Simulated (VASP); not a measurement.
Level of theory: PBE GGA, VASP's PBE PAW potentials (set 64) (plane waves; VASP).

VASP ran on this input.

**KPOINTS**
```
Automatic mesh
0
G
 6 6 1
```

### POSCAR
```
TiSe2
1
    3.5433350000     0.0000000000     0.0000000000
   -1.7716680000     3.0686190000     0.0000000000
    0.0000000000     0.0000000000    16.9400230000
Ti Se
1 2
Direct
  0.0000000000   0.0000000000   0.5000000000
  0.3333330000   0.6666670000   0.5867770000
  0.6666670000   0.3333330000   0.4132230000
```

INCAR:
```
! general
SYSTEM  = TiSe2
PREC    = Accurate
ENCUT   = 390
LREAL   = F
LASPH   = T

! electronic loop
EDIFF   = 1E-6
NELM    = 100
ALGO    = Normal
LMAXMIX = 4

! smearing
ISMEAR  = 0
SIGMA   = 0.136

! functional
GGA     = PE

! ions
ISIF    = 2

! output
LWAVE   = F
LCHARG  = F
```

POTCAR, in this order: Ti_sv Se (PBE.64 set). Program: vasp_std.

The run wrote:

File OSZICAR:
```
       N       E                     dE             d eps       ncg     rms          rms(c)
DAV:   1     0.149405920768E+03    0.14941E+03   -0.10232E+04   280   0.997E+02
DAV:   2    -0.323370975543E+00   -0.14973E+03   -0.14658E+03   280   0.269E+02
DAV:   3    -0.202743238317E+02   -0.19951E+02   -0.19917E+02   432   0.869E+01
DAV:   4    -0.211132463885E+02   -0.83892E+00   -0.83862E+00   280   0.170E+01
DAV:   5    -0.211841321658E+02   -0.70886E-01   -0.70884E-01   384   0.351E+00    0.129E+01
DAV:   6    -0.194769900728E+02    0.17071E+01   -0.40627E+01   304   0.487E+01    0.111E+01
DAV:   7    -0.186046943509E+02    0.87230E+00   -0.29314E+01   320   0.373E+01    0.567E+00
DAV:   8    -0.181631557338E+02    0.44154E+00   -0.51985E+00   280   0.174E+01    0.191E+00
DAV:   9    -0.181213822098E+02    0.41774E-01   -0.27128E-01   288   0.443E+00    0.707E-01
DAV:  10    -0.181175583397E+02    0.38239E-02   -0.39867E-02   312   0.137E+00    0.215E-01
DAV:  11    -0.181171197502E+02    0.43859E-03   -0.26945E-03   256   0.427E-01    0.125E-01
DAV:  12    -0.181166690993E+02    0.45065E-03   -0.17430E-03   320   0.279E-01    0.336E-02
DAV:  13    -0.181165424628E+02    0.12664E-03   -0.37197E-04   272   0.827E-02    0.173E-02
DAV:  14    -0.181165111544E+02    0.31308E-04   -0.18225E-04   248   0.584E-02    0.172E-02
DAV:  15    -0.181165958224E+02   -0.84668E-04   -0.35350E-05   256   0.340E-02    0.139E-02
DAV:  16    -0.181166737829E+02   -0.77961E-04   -0.65857E-05   336   0.537E-02    0.111E-02
DAV:  17    -0.181167270081E+02   -0.53225E-04   -0.17671E-05   272   0.290E-02    0.614E-03
DAV:  18    -0.181167842052E+02   -0.57197E-04   -0.59066E-06   232   0.101E-02    0.237E-03
DAV:  19    -0.181168072084E+02   -0.23003E-04   -0.23476E-06   232   0.589E-03    0.217E-03
DAV:  20    -0.181168113520E+02   -0.41436E-05   -0.21809E-07   176   0.189E-03    0.646E-04
DAV:  21    -0.181168156900E+02   -0.43380E-05   -0.39883E-07   176   0.164E-03    0.260E-04
DAV:  22    -0.181168160586E+02   -0.36858E-06   -0.23850E-08   120   0.698E-04
   1 F= -.18116816E+02 E0= -.18111013E+02  d E =-.116056E-01
```

File OUTCAR:
```
------------------------ aborting loop because EDIFF is reached ----------------------------------------
  FORCE on cell =-STRESS in cart. coord.  units (eV):
  Direction    XX          YY          ZZ          XY          YZ          ZX
  --------------------------------------------------------------------------------------
  Total        1.1138525      1.1138531      2.6003068     -0.0000002      0.0000000      0.0000000
  in kB        9.6887795      9.6887850     22.6186142     -0.0000016      0.0000000      0.0000000
  external PRESSURE =      13.9987262 kB  Pullay stress =       0.0000000 kB
  volume of cell :      184.19
      direct lattice vectors                 reciprocal lattice vectors
     3.543335000  0.000000000  0.000000000     0.282219999  0.162939792  0.000000000
    -1.771668000  3.068619000  0.000000000     0.000000000  0.325879492  0.000000000
     0.000000000  0.000000000 16.940023000     0.000000000  0.000000000  0.059031797
  FREE ENERGIE OF THE ION-ELECTRON SYSTEM (eV)
  ---------------------------------------------------
  free  energy   TOTEN  =       -18.1168160586 eV

  energy  without entropy=      -18.1052104985  energy(sigma->0) =      -18.11101328
```
(Selected blocks of OUTCAR.)

OUTCAR:
```
 val. band max:       -2.4636354439   @ k =   0.1667   0.0000   0.0000

 cond. band min:      -1.7242943115   @ k =   0.5000   0.0000   0.0000


 Fermi energy:        -1.7273924958

 k-point     1 :       0.0000    0.0000    0.0000
  band No.  band energies     occupation
      1     -59.3848      2.00000
      2     -35.6379      2.00000
      3     -35.6129      2.00000
      4     -35.6129      2.00000
      5     -15.5890      2.00000
      6     -14.4750      2.00000
      7      -6.3223      2.00000
      8      -4.3049      2.00000
      9      -4.3049      2.00000
     10      -3.0438      2.00000
     11      -1.4143      0.00113
     12      -1.4142      0.00113
     13      -1.3920      0.00049
     14      -1.3920      0.00049
     15      -0.8086      0.00000
     16       1.9423      0.00000

 k-point     2 :       0.1667    0.0000    0.0000
  band No.  band energies     occupation
      1     -59.3829      2.00000
      2     -35.6361      2.00000
      3     -35.6326      2.00000
      4     -35.6180      2.00000
      5     -15.3017      2.00000
      6     -14.3688      2.00000
      7      -5.9796      2.00000
      8      -5.0768      2.00000
      9      -4.2196      2.00000
     10      -3.4589      2.00000
     11      -2.5587      2.00000
     12      -2.4636      2.00000
     13      -1.2828      0.00000
     14      -0.4996      0.00000
     15      -0.3214      0.00000
     16       0.9586      0.00000

 k-point     3 :       0.3333    0.0000    0.0000
  band No.  band energies     occupation
      1     -59.3791      2.00000
      2     -35.6814      2.00000
      3     -35.6283      2.00000
      4     -35.6228      2.00000
      5     -14.6217      2.00000
      6     -14.1477      2.00000
      7      -6.1366      2.00000
      8      -5.6126      2.00000
      9      -4.9026      2.00000
     10      -4.1935      2.00000
     11      -3.0881      2.00000
     12      -3.0064      2.00000
     13      -1.5982      0.17897
...
```

The cell holds a wide vacuum, so values per volume refer to the whole cell.

The cell is a sheet with vacuum, built from a generated structure.
